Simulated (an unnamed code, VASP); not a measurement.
# KF in two plane-wave programs

One calculation is typed for both programs; each brings its own data sets. How far apart do they land? The cell is generated by rule, not measured, and may not be a known phase. The structure shown is the end of the unnamed-code relaxation below.

Method: plane waves, with VASP 6.6.1 beside it; LDA, in the unnamed code.

The structure was built from a prototype and need not be the compound's stable phase.

### 1. Starting point

Symmetry: I4/mmm, No. 139, tetragonal system. Conventional cell: a = 3.833 Å, b = 3.833 Å, c = 5.078 Å, α = 90.00°, β = 90.00°, γ = 90.00°. F has 6 K at 2.54 to 2.71 Å nearest. Nearest to K lie 6 F at 2.54 to 2.71 Å. Farther neighbours and most contacts between anions are not listed.

### 2. The unnamed code: relaxation, LDA

The unnamed code runs on its default PAW (the set named soft_2) files.

This run makes the geometry at which the two programs are then compared.

The input, input.yaml:

```yaml
crystal:
  lattice:
    - [3.833, 0.0, 0.0]
    - [0.0, 3.833, 0.0]
    - [0.0, 0.0, 5.4195235908]
  atoms:
    - { symbol: F, position: [0.0, 0.0, 0.0] }
    - { symbol: K, position: [0.5, 0.5, 0.0] }
    - { symbol: F, position: [0.5, 0.5, 0.5] }
    - { symbol: K, position: [0.0, 0.0, 0.5] }
kpoints:
  mp_grid: { grid: [6, 6, 4] }
scf:
  occupations: { method: fixed }
  max_iter: 120
hamiltonian:
  xc: lda
output: {}
relax:
  f_tol: 0.01
  max_steps: 40
  cell: { fix: [a, b, angles] }
```

Command:

```console
> dft run input.yaml --threads 4 --pin off --max-ram 10240MiB --backend cpu --events-out ev --progress --plain --runs-dir out
```

Numbers of over 12 decimals in the logs are rounded to 6 here.

The log of the run:

```text
Engine: dft, x86_64-unknown-linux-gnu
Pseudopotentials: kind: paw
Pseudopotential: F, paw, valence charge 7, recommended cutoff 420 eV (normal), F.paw
Pseudopotential: K, paw, valence charge 9, recommended cutoff 420 eV (normal), K.paw
Functional definition: SPW92
  exchange = slater_x
  correlation = pw_c
Crystal: 4 atoms, lattice volume = 79.623 Å³
Basis set: ecut = 420 eV, 1539 PW (Γ)
Bands: 20, of which v1, the nominal top of the filled ones, is band 16 counted from 1 (15 counted from 0)
Symmetry: 32 space group operations
Space group: I4/mmm (ITA 139), of the structure as read, at distance tolerance 4.3e-5 Å
k-points: 30 of 144
Non-local potential: F, projectors of the file, l = 0: 2, l = 1: 2, l = 2: 1
Non-local potential: K, projectors of the file, l = 0: 3, l = 1: 2, l = 2: 2
PAW form: soft (Blöchl's): semilocal exchange-correlation on the pseudo side does not see the compensation charge
PAW frozen core: F, regenerated for the run's functional, and the local potential with it (the file was generated under x = pbe(κ = 0.804, μ = 0.219515), c = pbe(β = 0.066725))
PAW frozen core: K, regenerated for the run's functional, and the local potential with it (the file was generated under x = pbe(κ = 0.804, μ = 0.219515), c = pbe(β = 0.066725))
PAW one-centre angular grid: F, 110 points (default); XC on 64 Gauss nodes
PAW one-centre angular grid: K, 110 points (default); XC on 64 Gauss nodes
Initial density: superposition of atomic densities (neutral atoms: chi_scale 0, normalization atom), corrected by the library's trained network
Initial wavefunctions: pseudopotential atomic-orbital guess
Functional: x = slater, c = lda
SCF iter   1: F=—  HF=-4585.425322 eV  |F-HF|=—  |Δ(HF+E_count)|=         —  Δρ=1.56e-2  dr2=1.49e-1  ethr=1.77e-3  ⟨swp⟩=4.6  Hψ=2575  notcnv=0  defer=47
preconditioner: auto → Resta (q_TF=auto, 2.344 Å⁻¹)  ε∞=3.0  [insulator: Δε(μ)=5.305 eV  Ē_g=15.494 eV  n_scr=20 (ndim 8)  ℏωp=22.0 eV  f_vac=0.142  ε∞_Penn≈3.0]
SCF iter   2: F=—  HF=-4585.387970 eV  |F-HF|=—  |Δ(HF+E_count)|=   3.74e-2  Δρ=6.48e-3  dr2=1.30e-2  ethr=4.64e-4  ⟨swp⟩=2.0  Hψ=1319  notcnv=0  defer=52
SCF iter   3: F=—  HF=-4585.384399 eV  |F-HF|=—  |Δ(HF+E_count)|=   3.57e-3  Δρ=2.19e-3  dr2=2.28e-3  ethr=4.06e-5  ⟨swp⟩=2.0  Hψ=1050  notcnv=0  defer=58
SCF iter   4: F=—  HF=-4585.383743 eV  |F-HF|=—  |Δ(HF+E_count)|=   6.56e-4  Δρ=3.07e-4  dr2=8.30e-5  ethr=7.14e-6  ⟨swp⟩=3.0  Hψ=915  notcnv=0  defer=58
SCF iter   5: F=—  HF=-4585.383748 eV  |F-HF|=—  |Δ(HF+E_count)|=   4.94e-6  Δρ=5.93e-5  dr2=2.28e-6  ethr=2.59e-7  ⟨swp⟩=2.0  Hψ=1077  notcnv=0  defer=3
SCF iter   6: F=-4585.383751 eV  HF=-4585.383751 eV  |F-HF|=3.74e-9  |Δ(HF+E_count)|=   2.86e-6  Δρ=1.05e-5  dr2=5.75e-8  ethr=3.13e-10  ⟨swp⟩=2.5  Hψ=2213  notcnv=0
SCF 1 converged in 6 iterations: F = -4585.383751 eV  dr2 = 5.75e-8
  greatest PAW one-centre occupation: 0.985 electrons in one spin orbital (limit 2), on the K atom at site 3 (counted from 0), in its partial waves of l = 0
relax step   1: F+E_penalty+E_count = -4585.38375067 eV  Δ(F+E_penalty+E_count) = +0.000e0 eV  max|allowed force component| = 4.733e-30 eV/Å  Δτ_max = 0.0000 Å  P = -4.438 GPa  Ω = 79.623 Å³  fix = [a, b, alpha, beta, gamma]  reactions: a -4.440, b -4.440 GPa  (6 SCF iters, dr2 threshold 1.00e-7 eV, accepted)
[...]
relax step   4: F+E_penalty+E_count = -4585.47207634 eV  Δ(F+E_penalty+E_count) = +5.122e-4 eV  max|allowed force component| = 5.473e-30 eV/Å  Δτ_max = 0.0000 Å  P = -2.433 GPa  Ω = 74.874 Å³  energy of the carried Pulay correction = +1.309e-2 eV  fix = [a, b, alpha, beta, gamma]  reactions: a -3.626, b -3.626 GPa  (4 SCF iters, dr2 threshold 4.00e-7 eV, accepted)
[...]
relax step   5: F+E_penalty+E_count = -4585.46468148 eV  Δ(F+E_penalty+E_count) = +7.395e-3 eV  max|allowed force component| = 2.697e-29 eV/Å  Δτ_max = 0.0000 Å  P = -2.637 GPa  Ω = 74.874 Å³  fix = [a, b, alpha, beta, gamma]  reactions: a -3.771, b -3.771 GPa  stress off target by 3.70e-1 GPa on what of the cell is left free  SCF on the basis re-selected at this cell (its energy is not comparable with the rows above)  (6 SCF iters)
[...]
relax step   6: F+E_penalty+E_count = -4585.46573073 eV  Δ(F+E_penalty+E_count) = -1.049e-3 eV  max|allowed force component| = 8.579e-30 eV/Å  Δτ_max = 0.0000 Å  P = -2.478 GPa  Ω = 74.612 Å³  energy of the carried Pulay correction = +7.526e-4 eV  fix = [a, b, alpha, beta, gamma]  reactions: a -3.722, b -3.722 GPa  (4 SCF iters, dr2 threshold 3.42e-7 eV, accepted)
[...]
relax step   7: F+E_penalty+E_count = -4585.46482505 eV  Δ(F+E_penalty+E_count) = +9.057e-4 eV  max|allowed force component| = 4.745e-30 eV/Å  Δτ_max = 0.0000 Å  P = -2.490 GPa  Ω = 74.612 Å³  fix = [a, b, alpha, beta, gamma]  reactions: a -3.727, b -3.727 GPa  stress off target by 1.50e-2 GPa on what of the cell is left free  SCF on the basis re-selected at this cell (its energy is not comparable with the rows above)  (5 SCF iters)
basis re-selected at this cell: Δ(F+E_penalty+E_count) = +9.057e-4 eV, ΔP = -0.012 GPa vs the last step (what re-selecting the basis moved, of the pressure what is left beyond the Pulay correction that the steps carried, after the strain that the cell walked since its last selection, with what the two solves' SCF thresholds leave and, on support functions, any second-order correction that the steps lacked; it is no m [...]
SCF converged after 5 iterations
Free energy (F): -4585.464825 eV
Harris-Foulkes:  -4585.464825 eV  (|F-HF|=1.64e-11)
Internal energy: -4585.464825 eV  (E = F + TS)
E sigma→0 (E₀):  -4585.464825 eV
Fermi energy:    1.252675 eV
--- Per-component energies (eV) ---
  E_band       = -252.379651
  E_kinetic    = 919.601793
  E_local      = -2203.981970  (includes V_loc(G=0)·N_el)
  E_nonlocal   = 182.066173
  E_hartree    = 787.933691
  E_xc         = -423.791552
  E_vxc        = -531.418337  (∫ρ·V_xc dr)
  E_paw        = -1859.952660  (= ΣΔE_a)
  E_vpaw       = -194.518636  (= ΣTr[D̂ρ^β])
  E_aug_tail   = 0.004034  (compensation charges beyond the density's cutoff)
  E_ewald      = -1988.085837
  E_core_change = 0.741503  (= ΣΔE_core)
  E_smearing   = -0.000000  (= −TS)
  E_closure    = -0.000000  (closes the sum)
  Σ components = -4585.464825   (vs F -4585.464825, Δ=0.00e0)
--- Forces (eV/Å), atoms counted from 1 ---
  atom   1  F      0.00000000     0.00000000     0.00000000
  atom   2  K      0.00000000     0.00000000     0.00000000
  atom   3  F      0.00000000     0.00000000    -0.00000000
  atom   4  K      0.00000000     0.00000000     0.00000000
  max |Σ_I F_I| component: 3.15e-29 eV/Å
--- Stress (GPa, compression-positive) ---
       -3.727259       0.000000       0.000000
        0.000000      -3.727259       0.000000
        0.000000       0.000000      -0.015007
  P = ⅓ Tr σ = -2.4898 GPa (-24.898 kbar)
--- Relaxed structure (5 steps of the walk, 5 accepted, 2 SCFs on fresh bases) ---
  F+E_penalty+E_count = -4585.46482505 eV   max|allowed force component| = 4.745e-30 eV/Å   (the final SCF, on the basis selected at the relaxed cell)
  cell:  # Å, volume = 74.6118 Å³
    - [3.833, 0, 0.0]
    - [0, 3.833, 0.0]
    - [0.0, 0.0, 5.078433]
  atoms:
    - { symbol: F, position: [0, 0, 0] }
    - { symbol: K, position: [0.5, 0.5, 0] }
    - { symbol: F, position: [0.5, 0.5, 0.5] }
    - { symbol: K, position: [0, 0, 0.5] }
```

Elapsed: 2.2 s, on 4 threads of Intel Xeon 6975P-C (Granite Rapids), shared host; peak memory 0.52 GiB.

The column dr2 measures how far the density is from self-consistency, as an energy; F and HF (Harris–Foulkes) agree once it is small.

### 3. VASP: single point, LDA

The same cell, functional (in two slightly different forms) and mesh now go to VASP, with its own data sets.

Lines of VASP's logs that name or quote its potential files are left out.

The input, INCAR:

```
SYSTEM = KF
PREC = Accurate
ENCUT = 520
EDIFF = 1E-7
ISMEAR = 0
SIGMA = 0.01
LREAL = .False.
LASPH = .True.
NELM = 80
ALGO = Normal
ISIF = 2
LWAVE = .False.
LCHARG = .False.
NBANDS = 24
```

The input, POSCAR:

```
KF
1.0
    3.8330000000      0.0000000000      0.0000000000
    0.0000000000      3.8330000000      0.0000000000
    0.0000000000      0.0000000000      5.0784325510
F K
2 2
Direct
    0.0000000000      0.0000000000      0.0000000000
    0.5000000000      0.5000000000      0.5000000000
    0.5000000000      0.5000000000      0.0000000000
    0.0000000000      0.0000000000      0.5000000000
```

The input, KPOINTS:

```
Automatic mesh
0
Gamma
  6 6 4
  0 0 0
```

Potentials, in the order of the species: F and K_sv (LDA family, release 64).

Command:

```console
> mpirun -np 1 vasp_std > vasp.out
```

The log of the run:

```text
[banner, memory and clock lines left out]
POSCAR found type information on POSCAR F K
 POSCAR found :  2 types and       4 ions
 LDA part: xc-table for (Slater(with rela. corr.)+CA(PZ))
 , standard interpolation
 POSCAR, INCAR and KPOINTS ok, starting setup
 FFT: planning ... GRIDC
 FFT: planning ... GRID_SOFT
 FFT: planning ... GRID
 WAVECAR not read
 entering main loop
N       E                     dE             d eps       ncg     rms          rms(c)
DAV:   1     0.261091835222E+03    0.26109E+03   -0.15706E+04  1440   0.126E+03
DAV:   2    -0.435534030449E+01   -0.26545E+03   -0.24751E+03  1840   0.381E+02
DAV:   3    -0.199576070646E+02   -0.15602E+02   -0.15519E+02  2288   0.785E+01
DAV:   4    -0.204699290921E+02   -0.51232E+00   -0.51201E+00  2144   0.114E+01
DAV:   5    -0.204748301038E+02   -0.49010E-02   -0.49008E-02  2088   0.113E+00    0.874E+00
DAV:   6    -0.181922350629E+02    0.22826E+01   -0.81071E+00  1624   0.186E+01    0.591E+00
DAV:   7    -0.181162645389E+02    0.75971E-01   -0.45620E-01  2104   0.358E+00    0.389E+00
DAV:   8    -0.180634727952E+02    0.52792E-01   -0.13896E-01  1624   0.295E+00    0.513E-01
DAV:   9    -0.180612938448E+02    0.21790E-02   -0.19725E-02  1920   0.838E-01    0.146E-01
DAV:  10    -0.180617801184E+02   -0.48627E-03   -0.29841E-03  1800   0.359E-01    0.696E-02
DAV:  11    -0.180617489040E+02    0.31214E-04   -0.74058E-04  1808   0.174E-01    0.365E-02
DAV:  12    -0.180617195957E+02    0.29308E-04   -0.13258E-04  1720   0.660E-02    0.560E-03
DAV:  13    -0.180617202347E+02   -0.63898E-06   -0.40620E-06  2024   0.132E-02    0.180E-03
DAV:  14    -0.180617202206E+02    0.14104E-07   -0.30045E-07  1504   0.327E-03
   1 F= -.18061720E+02 E0= -.18061720E+02  d E =-.155008E-15
```

Hardware: 1 MPI rank of an x86-64 processor (model not recorded), shared host.

Parts of OUTCAR (step 3):

```text
 ion  position               nearest neighbor table
   1  0.000  0.000  0.000-   4 2.54   4 2.54   3 2.71   3 2.71   3 2.71   3 2.71
   2  0.500  0.500  0.500-   3 2.54   3 2.54   4 2.71   4 2.71   4 2.71   4 2.71
   3  0.500  0.500  0.000-   2 2.54   2 2.54   1 2.71   1 2.71   1 2.71   1 2.71   4 3.71   4 3.71
                             4 3.71   4 3.71   4 3.71   4 3.71   4 3.71   4 3.71
   4  0.000  0.000  0.500-   1 2.54   1 2.54   2 2.71   2 2.71   2 2.71   2 2.71   3 3.71   3 3.71
                             3 3.71   3 3.71   3 3.71   3 3.71   3 3.71   3 3.71

   2 primitive cells build up your supercell.

   2 primitive cells build up your supercell.

----------------------------------------------------------------------------------------

  volume of cell :      37.3059

  direct lattice vectors                    reciprocal lattice vectors
    -1.916500000 -1.916500000 -2.539216275     0.000000000 -0.260892252 -0.196911151
     1.916500000  1.916500000 -2.539216275     0.260892252  0.000000000 -0.196911151
     1.916500000 -1.916500000  2.539216275     0.260892252 -0.260892252  0.000000000

 Following reciprocal coordinates:
            Coordinates               Weight
  0.000000  0.000000  0.000000      1.000000
  0.166667  0.000000  0.000000      4.000000
  0.333333  0.000000  0.000000      4.000000
  0.500000  0.000000  0.000000      2.000000
  0.166667  0.166667  0.000000      4.000000
  0.333333  0.166667  0.000000      8.000000
[...]
10     -12.2357      2.00000
     11      -3.7718      2.00000
     12      -3.7244      2.00000
     13      -3.4408      2.00000
     14      -3.4115      2.00000
     15      -3.4061      2.00000
     16      -3.3484      2.00000
     17       5.1121      0.00000
     18       6.0630      0.00000
     19       6.2445      0.00000
     20       6.5549      0.00000
     21       8.4520      0.00000
     22       8.5233      0.00000
     23       8.9914      0.00000
     24       9.8364      0.00000

 k-point    17 :       0.5000    0.1667    0.2500
  band No.  band energies     occupation
      1     -28.6103      2.00000
      2     -28.6103      2.00000
      3     -21.4874      2.00000
      4     -21.4874      2.00000
      5     -12.5438      2.00000
      6     -12.5438      2.00000
      7     -12.3615      2.00000
      8     -12.3615      2.00000
      9     -12.2828      2.00000
     10     -12.2828      2.00000
     11      -3.7796      2.00000
     12      -3.7796      2.00000
     13      -3.4954      2.00000
     14      -3.4954      2.00000
     15      -3.3895      2.00000
     16      -3.3895      2.00000
     17       5.8408      0.00000
     18       5.8408      0.00000
     19       6.5143      0.00000
     20       6.5143      0.00000
     21       8.5701      0.00000
     22       8.5701      0.00000
     23       9.4560      0.00000
     24       9.4560      0.00000

 k-point    18 :       0.3333    0.3333    0.2500
  band No.  band energies     occupation
      1     -28.6197      2.00000
      2     -28.5910      2.00000
      3     -21.4737      2.00000
      4     -21.4679      2.00000
      5     -12.6895      2.00000
      6     -12.5625      2.00000
      7     -12.4482      2.00000
      8     -12.3839      2.00000
      9     -12.3130      2.00000
     10     -12.2843      2.00000
     11      -3.6768      2.00000
     12      -3.6115      2.00000
     13      -3.4110      2.00000
     14      -3.3868      2.00000
     15      -3.3827      2.00000
     16      -3.3113      2.00000
     17       5.6928      0.00000
     18       5.8637      0.00000
     19       5.8781      0.00000
     20       6.9579      0.00000
     21       8.0677      0.00000
     22       8.4952      0.00000
     23       9.7949      0.00000
     24      10.2710      0.00000

 k-point    19 :       0.5000    0.3333    0.2500
  band No.  band energies     occupation
      1     -28.5991      2.00000
      2     -28.5991      2.00000
      3     -21.4659      2.00000
      4     -21.4659      2.00000
      5     -12.6927      2.00000
      6     -12.6927      2.00000
      7     -12.4093      2.00000
      8     -12.4093      2.00000
      9     -12.3283      2.00000
     10     -12.3283      2.00000
     11      -3.5476      2.00000
     12      -3.5476      2.00000
     13      -3.4178      2.00000
     14      -3.4178      2.00000
     15      -3.3500      2.00000
     16      -3.3500      2.00000
     17       5.5577      0.00000
     18       5.5577      0.00000
     19       6.8357      0.00000
     20       6.8357      0.00000
     21       8.1186      0.00000
     22       8.1186      0.00000
     23      10.2262      0.00000
     24      10.2262      0.00000

 [... further k-points ...]

------------------------ aborting loop because EDIFF is reached ----------------------------------------

  FORCE on cell =-STRESS in cart. coord.  units (eV):
  Direction    XX          YY          ZZ          XY          YZ          ZX
  --------------------------------------------------------------------------------------
  augment    53.17409    53.17409    53.52562     0.00000     0.00000     0.00000
  -------------------------------------------------------------------------------------
  Total       -1.7051631     -1.7051631      0.1243725      0.0000000      0.0000000      0.0000000
  in kB      -36.6158543    -36.6158543      2.6707159      0.0000000      0.0000000      0.0000000
  external PRESSURE =     -23.5203309 kB  Pullay stress =       0.0000000 kB

 VOLUME and BASIS-vectors are now :
 -----------------------------------------------------------------------------
  energy-cutoff  :      520.00
  volume of cell :       74.61
      direct lattice vectors                 reciprocal lattice vectors
     3.833000000  0.000000000  0.000000000     0.260892252  0.000000000  0.000000000
     0.000000000  3.833000000  0.000000000     0.000000000  0.260892252  0.000000000
     0.000000000  0.000000000  5.078432551     0.000000000  0.000000000  0.196911151

 POSITION                                       TOTAL-FORCE (eV/Angst)
 -----------------------------------------------------------------------------------
      0.00000      0.00000      0.00000        -0.000000     -0.000000      0.000000
      1.91650      1.91650      2.53922        -0.000000     -0.000000     -0.000000
      1.91650      1.91650      0.00000         0.000000      0.000000     -0.000000
      0.00000      0.00000      2.53922        -0.000000     -0.000000      0.000000
 -----------------------------------------------------------------------------------
    total drift:                                0.000000      0.000000      0.000000

  FREE ENERGIE OF THE ION-ELECTRON SYSTEM (eV)
  ---------------------------------------------------
  free  energy   TOTEN  =       -18.0617202206 eV

  energy  without entropy=      -18.0617202206  energy(sigma->0) =      -18.06172022

[... 5 further parts left out ...]
```

The run ends at a pressure of -2.35 GPa.

### 4. Differences

Known differences besides the potentials themselves: the two LDA forms differ slightly; fixed occupations in the unnamed code, narrow Gaussian smearing in VASP; the cutoff is 420 eV in the unnamed code and 520 eV in VASP; VASP's log shows a relativistic correction to its local exchange, the unnamed code's none; the unnamed code's pressure holds a Pulay correction, VASP's none. Total energies have different zeros and are not compared.

Compared:

```tsv
quantity	unnamed code	VASP	difference
pressure (GPa)	-2.49	-2.35	-0.14
gap on the k mesh (eV)	5.810	5.790	+0.019
```

A gap on the mesh is an upper bound, since the band edges may lie between its points.

### 5. Results

```yaml
difference_in_gap_on_the_k_mesh_single_point_lda: 0.019 eV
```

**Reading.** The difference in gap on the k mesh is 0.019 eV (single point, LDA), within the 0.08 eV picked in this series as the mark of a large difference. 1 further pair of this series is not shown here. Such differences can come from data sets, numerical settings and the points named under the comparisons, not from the functional's error against experiment.

[Lines on the potential files, build, host, timing and source positions are cut from VASP's logs without a mark.]

[Logs are printed without paths, hosts, clocks, repeated set-up lines and the standing remarks that a program may print on its own settings, such as how far it seeks lower states.]

[Hosts, paths, dates, database ids (printed as entryN), source tags and the programs' standing remarks are cut or masked in the printed files.]

[VASP runs that did not converge can be left out without a line of their own.]
